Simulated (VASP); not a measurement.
Wanted: the native input for a VASP 6.6.1 run.

```yaml
Task: single point
Functional: PBE
Potentials_or_basis: VASP PAW PBE potentials, release 64 (Bi_d, O, Cl, Br)
Cutoff: 520 eV
k_mesh: 4 × 2 × 2
Occupations: methfessel-paxton, width 0.15 eV
Spin: no spin polarisation
Dipole_correction: no
Further_INCAR_settings: ALGO = Fast; EDIFF = 1e-06; NBANDS = 68
```

The structure of Bi2BrClO2 (an interface model) lies in POSCAR:

```
Bi2BrClO2
1.0
    3.9342120000      0.0350630000     -0.0093310000
    0.0693770000      7.7732280000     -0.0203990000
   -0.0201160000     -0.0222260000      8.4328160000
Bi O Cl Br
4 4 2 2
Direct
    0.3373683507      0.8315071645      0.1150868107
    0.8754122032      0.2040534148      0.3476242049
    0.5792922581      0.4012540136      0.8726562463
    0.0601076710      0.0942438999      0.6029369485
    0.3349354734      0.0031120708      0.3273048725
    0.8571060731      0.0330528607      0.0895857211
    0.0353651643      0.2500020891      0.8430328356
    0.5393235755      0.2849851105      0.6075111611
    0.3488847746      0.3711612749      0.1134779607
    0.8702237652      0.6567909768      0.3496205701
    0.5284635924      0.8942372774      0.8376569156
    0.0829075071      0.6117733718      0.6128808188
```

The cell was built by a generator and needn't be a form met in nature.

The input as run:

INCAR

```
SYSTEM = Bi2BrClO2
PREC = Accurate ; ENCUT = 520
EDIFF = 1E-6 ; ISMEAR = 1
SIGMA = 0.15 ; LREAL = .FALSE.
LASPH = .TRUE. ; NELM = 100
ALGO = Fast ; ISIF = 2
LWAVE = .FALSE. ; LCHARG = .TRUE.
GGA = PE ; LELF = .TRUE.
LVHAR = .TRUE. ; NBANDS = 68
```

KPOINTS

```
Automatic mesh
0
G
  4 2 2
  0 0 0
```

Potentials or basis: VASP PAW PBE potentials, release 64 (Bi_d, O, Cl, Br).

The run is started by

```bash
$ cat potpaw_PBE.64/Bi_d/POTCAR potpaw_PBE.64/O/POTCAR potpaw_PBE.64/Cl/POTCAR potpaw_PBE.64/Br/POTCAR > POTCAR
$ mpirun -np 1 vasp_std > vasp.out
```

Results of the run:

| Quantity | Value |
| --- | --- |
| Pressure | 7.7 GPa |
| Largest force | 10.360 eV/Å |
| Band gap on the k mesh | none (metal or under the smearing width) |

Caveat: the k mesh is coarse (spacing up to 0.40 Å⁻¹), so the values aren't converged; spin-orbit coupling is left out, which moves the levels of the heavy elements.

Wall time 4.3 min on 1 thread of Intel(R) Xeon(R) Platinum 8559C (Emerald Rapids) (shared host), peak memory 0.44 GiB.
